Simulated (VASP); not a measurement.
```yaml
crystal:
  lattice:
    - [0.00000, 3.03117, 2.94023]
    - [2.94023, 0.00000, 2.94023]
    - [2.94023, 3.03117, 0.00000]
  atoms:
    - { symbol: Sr, position: [0.00000, 0.00000, 0.00000] }
    - { symbol: S, position: [0.50000, 0.50000, 0.50000] }
```

Computed with PBE GGA, VASP's PBE PAW potentials (set 64) (plane waves; VASP). Run with 480 eV cut-off, 8×8×8 Γ-centred mesh, Gaussian smearing of 0.050 eV, potentials Sr_sv S.

Q: What does the run give for the energy per atom (σ→0), pressure?

A: 
- energy per atom (σ→0) = -5.008 eV/atom
- pressure = 35.1 kbar

The compound is SrS in the rock salt structure. This cell was strained or had an atom moved on purpose.
